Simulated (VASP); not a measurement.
These are modified Becke-Johnson potential (mBJ), VASP's PBE PAW potentials (set 64) (plane waves; VASP) values and carry that method's errors.

Input for VASP

### KPOINTS
```
Automatic mesh
0
Gamma
4 4 4
0 0 0
```

### POSCAR
```
Ga8As2Sb6
1
   -0.0002435621     6.0967088117     6.0979003700
    6.0967088117    -0.0002435621     6.0979003700
    6.0964652496     6.0964652496     0.0000000000
Ga Sb As
8 6 2
Direct
  0.9995569134   0.9995569134   0.0004430866
  0.9995569134   0.9995569134   0.5004430866
  0.9859311136   0.5053991805   0.0043348530
  0.9859311136   0.5053991805   0.5043348530
  0.5053991805   0.9859311136   0.0043348530
  0.5053991805   0.9859311136   0.5043348530
  0.5087809191   0.5087809191   0.9912190809
  0.5087809191   0.5087809191   0.4912190809
  0.1251070096   0.1251070096   0.1248929904
  0.1251070096   0.1251070096   0.6248929904
  0.1247997426   0.6249789924   0.1251106325
  0.1247997426   0.6249789924   0.6251106325
  0.6249789924   0.1247997426   0.1251106325
  0.6249789924   0.1247997426   0.6251106325
  0.6254461287   0.6254461287   0.1245538713
  0.6254461287   0.6254461287   0.6245538713
```

### INCAR
```
SYSTEM = Ga8As2Sb6
PREC = Accurate
ENCUT = 400
EDIFF = 1E-6
NELM = 200
ALGO = Normal
LREAL = Auto
LASPH = .TRUE.
ISMEAR = 0
SIGMA = 0.05
METAGGA = MBJ
LMIXTAU = .TRUE.
LMAXMIX = 4
LWAVE = .FALSE.
LCHARG = .FALSE.
ISIF = 0
```

POTCAR, in this order: Ga_d Sb As (PBE.64 set). Program: vasp_std. Read from the step before: WAVECAR.

The resulting files:

**OSZICAR**
```
       N       E                     dE             d eps       ncg     rms          rms(c)
DAV:   1     0.291200222524E+04    0.29120E+04   -0.15934E+01  4068   0.261E+01    0.407E+00
DAV:   2     0.291229403286E+04    0.29181E+00   -0.79242E+00  3216   0.111E+01    0.403E+00
DAV:   3     0.291350206032E+04    0.12080E+01   -0.42324E-01  3780   0.302E+00    0.330E+00
DAV:   4     0.291664759720E+04    0.31455E+01   -0.16684E+00  3108   0.401E+00    0.973E-01
DAV:   5     0.291715240493E+04    0.50481E+00   -0.52125E-01  3334   0.223E+00    0.640E-01
DAV:   6     0.291755335161E+04    0.40095E+00   -0.51859E-02  3652   0.641E-01    0.260E-01
DAV:   7     0.291777401560E+04    0.22066E+00   -0.21675E-02  3352   0.377E-01    0.130E-01
DAV:   8     0.291781907490E+04    0.45059E-01   -0.10688E-02  3308   0.277E-01    0.586E-02
DAV:   9     0.291786769232E+04    0.48617E-01   -0.38123E-03  3380   0.260E-01    0.181E-02
DAV:  10     0.291786164803E+04   -0.60443E-02   -0.95733E-04  3362   0.113E-01    0.310E-02
DAV:  11     0.291787192786E+04    0.10280E-01   -0.15266E-04  3850   0.393E-02    0.184E-02
DAV:  12     0.291788048923E+04    0.85614E-02   -0.10088E-04  3306   0.324E-02    0.829E-03
DAV:  13     0.291788565753E+04    0.51683E-02   -0.97294E-05  3276   0.280E-02    0.288E-03
DAV:  14     0.291788714488E+04    0.14874E-02   -0.11883E-05  2686   0.115E-02    0.176E-03
DAV:  15     0.291788973505E+04    0.25902E-02   -0.13517E-06  2318   0.474E-03    0.132E-03
DAV:  16     0.291788884889E+04   -0.88616E-03   -0.57157E-07  1888   0.385E-03    0.130E-03
DAV:  17     0.291788956148E+04    0.71258E-03   -0.27986E-07  1848   0.240E-03    0.607E-04
DAV:  18     0.291789037457E+04    0.81309E-03   -0.98340E-08  1836   0.156E-03    0.390E-04
DAV:  19     0.291789023939E+04   -0.13518E-03   -0.41173E-08  1848   0.955E-04    0.243E-04
DAV:  20     0.291789030665E+04    0.67259E-04   -0.20898E-08  1854   0.750E-04    0.231E-04
DAV:  21     0.291789024352E+04   -0.63128E-04   -0.20828E-08  1854   0.604E-04    0.866E-05
DAV:  22     0.291789008445E+04   -0.15907E-03   -0.76031E-09  1854   0.466E-04    0.338E-05
DAV:  23     0.291789009846E+04    0.14012E-04   -0.25334E-09  1836   0.275E-04    0.306E-05
DAV:  24     0.291789010625E+04    0.77919E-05   -0.14161E-09  1836   0.185E-04    0.174E-05
DAV:  25     0.291789011249E+04    0.62397E-05   -0.53119E-10  1830   0.131E-04    0.102E-05
DAV:  26     0.291789011058E+04   -0.19101E-05   -0.26787E-10  1836   0.829E-05    0.862E-06
DAV:  27     0.291789011314E+04    0.25615E-05   -0.12580E-10  1836   0.652E-05    0.819E-06
DAV:  28     0.291789011406E+04    0.92127E-06   -0.10297E-10  1824   0.452E-05
   1 F= 0.29178901E+04 E0= 0.29178903E+04  d E =-.282629E-03
```

File OUTCAR:
```
------------------------ aborting loop because EDIFF is reached ----------------------------------------
  volume of cell :      453.32
      direct lattice vectors                 reciprocal lattice vectors
    -0.000243562  6.096708812  6.097900370    -0.082008185  0.082008185  0.081995436
     6.096708812 -0.000243562  6.097900370     0.082008185 -0.082008185  0.081995436
     6.096465250  6.096465250  0.000000000     0.082014738  0.082014738 -0.081995436
 POSITION                                       TOTAL-FORCE (eV/Angst)
 -----------------------------------------------------------------------------------
      6.09647      6.09647     12.19040        -0.000000     -0.000000     -0.031020
      9.14470      9.14470     12.19040        -0.000000     -0.000000     -0.031020
      3.10746      6.03724      9.09398        -0.368993      0.368993      0.518661
      6.15569      9.08547      9.09398        -0.368993      0.368993      0.518661
      6.03724      3.10746      9.09398         0.368993     -0.368993      0.518661
      9.08547      6.15569      9.09398         0.368993     -0.368993      0.518661
      9.14470      9.14470      6.20499        -0.000000     -0.000000     -1.003147
      6.09647      6.09647      6.20499        -0.000000     -0.000000     -1.003147
      1.52412      1.52412      1.52578        -0.000000     -0.000000     -0.109582
      4.57235      4.57235      1.52578        -0.000000     -0.000000     -0.109582
      4.57302      1.52345      4.57208         0.124245     -0.124245      0.002539
      7.62125      4.57168      4.57208         0.124245     -0.124245      0.002539
      1.52345      4.57302      4.57208        -0.124245      0.124245      0.002539
      4.57168      7.62125      4.57208        -0.124245      0.124245      0.002539
      4.57235      4.57235      7.62782        -0.000000      0.000000      0.101348
      7.62058      7.62058      7.62782        -0.000000      0.000000      0.101348
 -----------------------------------------------------------------------------------
    total drift:                                0.003458      0.003458     -0.220989
  FREE ENERGIE OF THE ION-ELECTRON SYSTEM (eV)
  ---------------------------------------------------
  free  energy   TOTEN  =      2917.8901140611 eV

  energy  without entropy=     2917.8903966905  energy(sigma->0) =     2917.89025538

     CMBJ =    1.0000

     CMBJA=   -0.0120

     CMBJB=    1.0230

     CMBJE=    0.5000

    CMBJ =    1.2109
```
(Selected blocks of OUTCAR.)

### OUTCAR
```
 val. band max:        4.2947929020   @ k =   0.0000   0.0000   0.0000

 cond. band min:       4.4030171015   @ k =   0.0000   0.0000   0.0000


 Fermi energy:         4.3492878649

 k-point     1 :       0.0000    0.0000    0.0000
  band No.  band energies     occupation
      1     -11.2031      2.00000
      2     -11.2005      2.00000
      3     -11.1891      2.00000
      4     -11.1889      2.00000
      5     -11.1720      2.00000
      6     -11.1693      2.00000
      7     -11.1179      2.00000
      8     -11.1153      2.00000
      9     -11.1137      2.00000
     10     -11.1109      2.00000
     11     -11.0490      2.00000
     12     -11.0403      2.00000
     13     -11.0402      2.00000
     14     -11.0379      2.00000
     15     -11.0356      2.00000
     16     -11.0306      2.00000
     17     -11.0268      2.00000
     18     -11.0182      2.00000
     19     -11.0173      2.00000
     20     -11.0132      2.00000
     21     -11.0130      2.00000
     22     -11.0039      2.00000
     23     -10.9591      2.00000
     24     -10.9578      2.00000
     25     -10.9546      2.00000
     26     -10.9545      2.00000
     27     -10.9541      2.00000
     28     -10.9527      2.00000
     29     -10.9514      2.00000
     30     -10.9502      2.00000
     31     -10.8845      2.00000
     32     -10.8819      2.00000
     33     -10.8767      2.00000
     34     -10.8730      2.00000
     35     -10.8643      2.00000
     36     -10.8623      2.00000
     37     -10.8043      2.00000
     38     -10.8035      2.00000
     39     -10.8002      2.00000
     40     -10.7999      2.00000
     41      -7.2553      2.00000
     42      -6.3937      2.00000
     43      -5.9323      2.00000
     44      -5.2296      2.00000
     45      -5.2289      2.00000
     46      -4.7494      2.00000
     47      -4.6137      2.00000
     48      -4.4348      2.00000
     49      -2.0878      2.00000
     50      -2.0816      2.00000
     51      -2.0779      2.00000
...
```

mBJ is a potential without an energy functional, so only the levels count. Unless said otherwise, spin-orbit coupling is left out, though it shifts the bands of the heavy elements here.

The cell's shape comes from a PBE relaxation.
